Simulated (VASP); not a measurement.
Method: PBE GGA, VASP's PBE PAW potentials (set 64) (plane waves; VASP).

Input for VASP

### KPOINTS
```
Automatic mesh
0
Gamma
7 7 4
0 0 0
```

**POSCAR**
```
SnS2
1.0
  1.8510588153  -3.2061282031   0.0000000000
  1.8510588153   3.2061282031   0.0000000000
  0.0000000000   0.0000000000   6.5573833090
Sn S
1 2
Cartesian
  3.7021176306   0.0000000000   0.0000000000
  1.8510588153   1.0687115385   1.4773553893
  1.8510588153  -1.0687115385   5.0800279197
```

### INCAR
```
ALGO  =  Normal
EDIFF  =  1E-6
EDIFFG  =  -0.02
ENCUT  =  500
GGA  =  PE
IBRION  =  2
ISIF  =  3
ISMEAR  =  0
LASPH  =  .True.
LCHARG  =  .False.
LMAXMIX  =  4
LREAL  =  .False.
LWAVE  =  .False.
NELM  =  100
NSW  =  40
PREC  =  Accurate
SIGMA  =  0.05
SYSTEM  =  SnS2
```

POTCAR, in this order: Sn_d S (PBE.64 set). Program: vasp_std.

Energy and stress use the plane-wave basis of the starting cell. Without a dispersion term in the relaxation, distances and binding between the weakly bound layers, chains or molecules are unreliable, and so is what depends on them.

### Question
What does the run give for the energy per atom (σ→0), volume per atom?

### Answer

| Quantity | Result |
|---|---|
| energy per atom (σ→0) | -4.407 eV/atom |
| volume per atom | 27.02 Å³/atom |

OSZICAR:
```
...
DAV:   1    -0.132237271663E+02   -0.32622E-02   -0.34106E-01   963   0.525E+00    0.439E-01
DAV:   2    -0.132218862586E+02    0.18409E-02   -0.21190E-02   969   0.157E+00    0.215E-01
DAV:   3    -0.132208684611E+02    0.10178E-02   -0.15591E-03  1106   0.554E-01    0.116E-01
DAV:   4    -0.132205401122E+02    0.32835E-03   -0.94060E-04  1279   0.370E-01    0.390E-02
DAV:   5    -0.132205353158E+02    0.47964E-05   -0.12399E-04  1192   0.990E-02    0.202E-02
DAV:   6    -0.132205328232E+02    0.24926E-05   -0.82565E-06  1372   0.285E-02    0.933E-03
DAV:   7    -0.132205329634E+02   -0.14022E-06   -0.14137E-06   755   0.139E-02
  15 F= -.13220533E+02 E0= -.13220533E+02  d E =-.186361E-03
```

The compound is SnS2 in the 1T layered structure. This run relaxes it. Symmetry was kept, so distortions that lower it aren't found.
